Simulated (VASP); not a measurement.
# MnPbO3 (Pm-3m) in VASP: single point with r2SCAN

Aim: the single point of MnPbO3 with r2SCAN.

Everything below comes from runs of VASP 6.6.1. Logs are shortened: lines on timing, memory, paths and dates and some standing lists are left out, and cuts for length are marked.

### Step 1. Starting point

The structure is cubic, space group Pm-3m (No. 221). The conventional cell has a = 3.915 Å, b = 3.915 Å, c = 3.915 Å, α = 90.00°, β = 90.00°, γ = 90.00°. Pb (site symmetry m-3m) has 12 O at 2.77 Å as nearest neighbours. Around Mn (site symmetry m-3m) lie 6 O at 1.96 Å. Around O (site symmetry 4/mmm) lie 2 Mn at 1.96 Å.

The cell was built by a generator and needn't be a form met in nature.

### Step 2. Single point, r2SCAN

POSCAR reads:

```
MnPbO3
1.0
    3.9145471800      0.0000000000      0.0000000000
    0.0000000000      3.9145471800      0.0000000000
    0.0000000000      0.0000000000      3.9145471800
Pb Mn O
1 1 3
Direct
    0.0000000000      0.0000000000      0.0000000000
    0.5000000000      0.5000000000      0.5000000000
    0.5000000000      0.5000000000      0.0000000000
    0.5000000000      0.0000000000      0.5000000000
    0.0000000000      0.5000000000      0.5000000000
```

INCAR.step1 reads:

```
PREC     = Accurate       # precision mode
ENCUT    = 520            # plane-wave cutoff, eV
ISMEAR   = -1             # smearing method
SIGMA    = 0.1            # smearing width, eV
LREAL    = False          # projectors in reciprocal space
LASPH    = True           # aspherical terms in the spheres
NELM     = 100            # most SCF steps
NBANDS   = 30             # bands
GGA      = PE             # functional
ALGO     = Normal         # electronic algorithm
EDIFF    = 1E-4           # SCF threshold, eV
LWAVE    = True           # write WAVECAR
LCHARG   = False          # write CHGCAR
```

INCAR.step2 reads:

```
PREC     = Accurate       # precision mode
ENCUT    = 520            # plane-wave cutoff, eV
EDIFF    = 1E-6           # SCF threshold, eV
ISMEAR   = -1             # smearing method
SIGMA    = 0.1            # smearing width, eV
LREAL    = False          # projectors in reciprocal space
LASPH    = True           # aspherical terms in the spheres
NELM     = 100            # most SCF steps
ALGO     = Normal         # electronic algorithm
ISIF     = 2              # what is computed and relaxed
LWAVE    = False          # write WAVECAR
LCHARG   = True           # write CHGCAR
METAGGA  = R2SCAN         # meta-GGA
LMIXTAU  = True         
LELF     = True           # ELF
LVHAR    = True         
NBANDS   = 30             # bands
ISTART   = 1
```

KPOINTS reads:

```
regular mesh
0
Gamma
  9 9 9
```

Potentials or basis: VASP PAW PBE potentials, release 64 (Pb_d, Mn_pv, O).

Launch:

```console
$ cat potpaw_PBE.64/Pb_d/POTCAR potpaw_PBE.64/Mn_pv/POTCAR potpaw_PBE.64/O/POTCAR > POTCAR
$ cp INCAR.step1 INCAR
$ mpirun -np 1 vasp_std > vasp.out
$ cp INCAR.step2 INCAR
$ mpirun -np 1 vasp_std > vasp.out
```

OUTCAR:

```text
PREC = Accurate
   ENCUT = 520
   EDIFF = 1E-6
   ISMEAR = -1
   LREAL = False
   LASPH = True
   NELM = 100
   ISIF = 2
   METAGGA = R2SCAN
   ISTART = 1

 ion  position               nearest neighbor table
   1  0.000  0.000  0.000-   3 2.77   4 2.77   5 2.77   4 2.77   5 2.77   3 2.77   5 2.77   5 2.77
                             3 2.77   4 2.77   4 2.77   3 2.77   2 3.39   2 3.39   2 3.39   2 3.39
   2  0.500  0.500  0.500-   3 1.96   4 1.96   5 1.96   3 1.96   4 1.96   5 1.96   1 3.39   1 3.39
                             1 3.39   1 3.39   1 3.39   1 3.39   1 3.39   1 3.39
   3  0.500  0.500  0.000-   2 1.96   2 1.96   1 2.77   1 2.77   1 2.77   1 2.77
   4  0.500  0.000  0.500-   2 1.96   2 1.96   1 2.77   1 2.77   1 2.77   1 2.77
   5  0.000  0.500  0.500-   2 1.96   2 1.96   1 2.77   1 2.77   1 2.77   1 2.77

  LATTYP: Found a simple cubic cell.
 ALAT       =     3.9145471800

  Lattice vectors:

 A1 = (   3.9145471800,   0.0000000000,   0.0000000000)
 A2 = (   0.0000000000,   3.9145471800,   0.0000000000)
 A3 = (   0.0000000000,   0.0000000000,   3.9145471800)

Analysis of symmetry for initial positions (statically):
=====================================================================
 Subroutine PRICEL returns:
 Original cell was already a primitive cell.

 Routine SETGRP: Setting up the symmetry group for a
 simple cubic supercell.

 Subroutine GETGRP returns: Found 48 space group operations
 (whereof 48 operations were pure point group operations)
 out of a pool of 48 trial point group operations.

The static configuration has the point symmetry O_h .

Analysis of symmetry for dynamics (positions and initial velocities):
=====================================================================
 Subroutine PRICEL returns:
 Original cell was already a primitive cell.

 Routine SETGRP: Setting up the symmetry group for a
 simple cubic supercell.

 Subroutine GETGRP returns: Found 48 space group operations
 (whereof 48 operations were pure point group operations)
 out of a pool of 48 trial point group operations.

The dynamic configuration has the point symmetry O_h .

 Subroutine INISYM returns: Found 48 space group operations
 (whereof 48 operations are pure point group operations),
 and found     1 'primitive' translations

----------------------------------------------------------------------------------------

                                     Primitive cell

  volume of cell :      59.9853

  direct lattice vectors                    reciprocal lattice vectors
[... 98 lines left out ...]
   NFREE  =      0    steps in history (QN), initial steepest desc. (CG)
   ISIF   =      2    stress and relaxation
   ISYM   =      2    0-nonsym 1-usesym 2-fastsym
   POTIM  = 0.5000    time-step for ionic-motion
   TEBEG  =    0.0;   TEEND  =   0.0 temperature during run
   PSTRESS=    0.0 pullay stress
   NELECT =      45.0000    total number of electrons
   NUPDOWN=      -1.0000    fix difference up-down
   EMIN   =  10.00;   EMAX   =-10.00  energy-range for DOS
   EFERMI =   0.00;   METHOD = LEGACY
   ISMEAR =    -1;   SIGMA  =   0.10  broadening in eV -4-tet -1-fermi 0-gaus
   EFERMI_NEDOS =   21; number of points for ismear=-14 and -15
   IALGO  =     38    algorithm
   IMIX   =      4    mixing-type and parameters
     AMIX     =   0.40;   BMIX     =  1.00
     AMIX_MAG =   1.60;   BMIX_MAG =  1.00
  volume/ion in A,a.u.               =      12.00        80.96
  Fermi-wavevector in a.u.,A,eV,Ry     =   1.487525  2.811014 30.106009  2.212729
  Thomas-Fermi vector in A             =   2.600674
   LORBIT       =      0    0 simple, 1 ext, 2 COOP (PROOUT), +10 PAW based schemes
   METAGGA = R2SCAN    functional components
   LHFCALC =     F    Hartree Fock is set to
   AEXX    =    0.0000 exact exchange contribution
   IVDW    =     0    specifies the selected vdW correction
   LEPSILON=     F    determine dielectric tensor
   LRPA    =     F    only Hartree local field effects (RPA)
 non-spin polarized calculation
  energy-cutoff  :      520.00
  volume of cell :       59.99
 maximum number of plane-waves:      1631
 NGX is ok and might be reduce to    30
   NGX = 15   NGY = 15   NGZ = 15

 number of electron      44.9999976 magnetization

 Free energy of the ion-electron system (eV)
  ---------------------------------------------------
  ext. energy  EPLUGINS =         0.00000000
  ---------------------------------------------------
  free energy    TOTEN  =       -95.31756574 eV

  energy without entropy =      -95.12689074  energy(sigma->0) =      -95.22222824

 E-fermi :   6.3198     XC(G=0): -12.3926

 val. band max:        6.3066766777   @ k =   0.3333   0.3333   0.0000
 cond. band min:       6.3202242787   @ k =   0.3333   0.1111   0.0000
 fundamental gap:      0.0135476010
 Fermi energy:         6.3197628009

 k-point     1 :       0.0000    0.0000    0.0000
  band No.  band energies     occupation
      1     -44.4182      2.00000
      2     -44.4182      2.00000
      3     -44.4181      2.00000
      4     -13.7587      2.00000
      5     -12.3152      2.00000
      6     -12.3152      2.00000
[... 781 lines left out ...]
     29      12.2089      0.00000
     30      19.4347      0.00000

 [... further k-points ...]

------------------------ aborting loop because EDIFF is reached ----------------------------------------

  FORCE on cell =-STRESS in cart. coord.  units (eV):
  Direction    XX          YY          ZZ          XY          YZ          ZX
  --------------------------------------------------------------------------------------
  -------------------------------------------------------------------------------------
  Total       -5.5697908     -5.5697908     -5.5697908      0.0000000      0.0000000      0.0000000
  in kB     -148.7664054   -148.7664054   -148.7664054      0.0000000      0.0000000      0.0000000
  external PRESSURE =    -148.7664054 kB  Pullay stress =       0.0000000 kB

 VOLUME and BASIS-vectors are now :
 -----------------------------------------------------------------------------
  energy-cutoff  :      520.00
  volume of cell :       59.99
      direct lattice vectors                 reciprocal lattice vectors
     3.914547180  0.000000000  0.000000000     0.255457389  0.000000000  0.000000000
     0.000000000  3.914547180  0.000000000     0.000000000  0.255457389  0.000000000
     0.000000000  0.000000000  3.914547180     0.000000000  0.000000000  0.255457389

 POSITION                                       TOTAL-FORCE (eV/Angst)
 -----------------------------------------------------------------------------------
      0.00000      0.00000      0.00000         0.000000      0.000000      0.000000
      1.95727      1.95727      1.95727         0.000000      0.000000      0.000000
      1.95727      1.95727      0.00000         0.000000      0.000000      0.000000
      1.95727      0.00000      1.95727         0.000000      0.000000      0.000000
      0.00000      1.95727      1.95727         0.000000      0.000000      0.000000
 -----------------------------------------------------------------------------------
    total drift:                                0.000000      0.000000     -0.000000

  FREE ENERGIE OF THE ION-ELECTRON SYSTEM (eV)
  ---------------------------------------------------
  free  energy   TOTEN  =       -95.3175657386 eV

  energy  without entropy=      -95.1268907431  energy(sigma->0) =      -95.22222824
```

Run time: 4.1 min. Hardware: 1 thread of Intel Xeon Platinum 8375C at 2.90GHz (Ice Lake), shared host; peak memory 0.21 GiB.

Results:

- Free energy: -95.3176 eV
- Pressure: -14.9 GPa
- Band gap on the k mesh: none (metal or under the smearing width)

Caveat: the PAW data sets were made with another functional, which shifts forces and pressure a little; an odd number of electrons without spin polarisation forces a metal; a magnetic or distorted state may lie lower; the run has no spin polarisation; semilocal functionals often make such compounds metallic where correlation or magnetic order opens a gap, which also shifts bond lengths. Spin polarisation is off, so any magnetic state and its effect on volume and gap are missing.
